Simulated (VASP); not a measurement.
# CH₂IF: constrained RPA: how the levels kept from screening move one pair's Coulomb integrals

CH₂IF, molecule in box, 5 atoms in the cell. PBE, constrained RPA for the effective Coulomb interaction; PAW potentials F_GW, C_GW, I_GW, H_GW (PBE set).

Room added around the molecule (Å): 8; Target states: HOMO and LUMO; Empty bands asked for: 321; Cutoff of the response function (eV): 80.

## Input

INCAR.step1:
```
ALGO = Normal ; EDIFF = 1E-7
ENCUT = 490 ; GGA = PE
ISMEAR = -1 ; LASPH = True
LCHARG = False ; LWAVE = True
NELM = 150 ; PREC = Accurate
SIGMA = 0.02
```

INCAR.step2, as INCAR.step1 but for:
```
- NELM = 150
+ LOPTICS = True
+ NBANDS = 331
+ NELM = 40
+ NELMIN = 12
```

INCAR.step3:
```
ALGO = CRPA ; ENCUT = 490
ENCUTGW = 80 ; GGA = PE
ISMEAR = -1 ; LASPH = True
LCHARG = False ; LOCALIZED_BASIS = BLOCH
LWAVE = False ; NBANDS = 332
NTARGET_STATES = 10 11 ; PREC = Accurate
PRECFOCK = Fast ; SIGMA = 0.02
```

INCAR.step4, as INCAR.step3 but for:
```
+ NCRPA_BANDS = 10 11
```

INCAR.step5 to INCAR.step6 change the same tag again: NCRPA_BANDS = 9 10 11 12, 8 9 10 11 12 13.

KPOINTS:
```
k-points
0
Gamma
  1 1 1
```

POSCAR:
```
H2CIF
1.0
   10.8300000000      0.0000000000      0.0000000000
    0.0000000000      9.8200000000      0.0000000000
    0.0000000000      0.0000000000     10.0400000000
F C I H
1 1 1 2
Direct
    0.6305909500      0.5928156800      0.4671812800
    0.5349584400      0.5088034600      0.4949601700
    0.3694090500      0.5762169100      0.3985856600
    0.5541181900      0.4071843200      0.4570518000
    0.5161865200      0.5096079400      0.6014143400
```

Commands (each step's output is kept before the next begins):
```
cat potpaw_PBE.64/F_GW/POTCAR potpaw_PBE.64/C_GW/POTCAR potpaw_PBE.64/I_GW/POTCAR potpaw_PBE.64/H_GW/POTCAR > POTCAR
cp INCAR.step1 INCAR
mpirun -np 4 vasp_std > vasp.out
cp INCAR.step2 INCAR
mpirun -np 4 vasp_std > vasp.out
cp INCAR.step3 INCAR
mpirun -np 4 vasp_std > vasp.out
rm WFULL*.tmp
cp INCAR.step4 INCAR
mpirun -np 4 vasp_std > vasp.out
rm WFULL*.tmp
cp INCAR.step5 INCAR
mpirun -np 4 vasp_std > vasp.out
rm WFULL*.tmp
cp INCAR.step6 INCAR
mpirun -np 4 vasp_std > vasp.out
```

## Result

- Smallest screened Coulomb mean in the table (eV): 6.87
- Largest (eV): 6.99

The same integrals with different levels kept from screening:

| Transitions left out of the screening | Number of target states | Screened Coulomb mean (eV) | Screened exchange between states (eV) | Bare exchange between states (eV) |
|---|---|---|---|---|
| nothing | 2 | 6.87 | 0.22 | 0.40 |
| HOMO and LUMO (bands 10 to 11) | 2 | 6.87 | 0.26 | 0.40 |
| HOMO-1 to LUMO+1 (bands 9 to 12) | 2 | 6.88 | 0.26 | 0.40 |
| HOMO-2 to LUMO+2 (bands 8 to 13) | 2 | 6.99 | 0.26 | 0.40 |

Target levels:

| Band | Energy (eV) | Occupation |
|---|---|---|
| 10 | -5.95 | 1.00 |
| 11 | -1.57 | 0.00 |

VASP 6.6.1 took 241 s on 4 cores (Intel Xeon Platinum 8259CL @ 2.50GHz (Skylake/Cascade Lake)), a shared host.
